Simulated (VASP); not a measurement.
The cell holds one BaTe (rock salt) (110) slab, with vacuum along c, ions free to move until forces fall under 0.03 eV/Å, no reconstruction beyond this cell, dipole correction on. Ionisation potential and electron affinity count from the cell's own band edges, surface states included.

Data:

```
BaTe
1.0
    5.01260     0.00000     0.00000
    0.00000     7.08889     0.00000
    0.00000     0.00000    25.21567
Ba Te
4 4
Direct
  0.00000   0.00000   0.35934
  0.50000   0.50000   0.44417
  0.00000   0.00000   0.55583
  0.50000   0.50000   0.64066
  0.50000   0.00000   0.44917
  0.00000   0.50000   0.35165
  0.50000   0.00000   0.64835
  0.00000   0.50000   0.55083
```

Calculation: PBE GGA, VASP's PBE PAW potentials (set 64) (plane waves; VASP). Run with 400 eV cut-off, 4×3×1 Γ-centred mesh, Gaussian smearing of 0.050 eV, potentials Ba_sv Te.

Slab and bulk use different k-meshes, so the surface energy is good to a few per cent at best.

Predict its surface energy, ionisation potential, electron affinity.

```yaml
surface_energy: 0.48 J/m^2
ionisation_potential: 4.04 eV
electron_affinity: 2.39 eV
```

The cell is a thin slab with vacuum, built from BaTe (rock salt): (110) face.
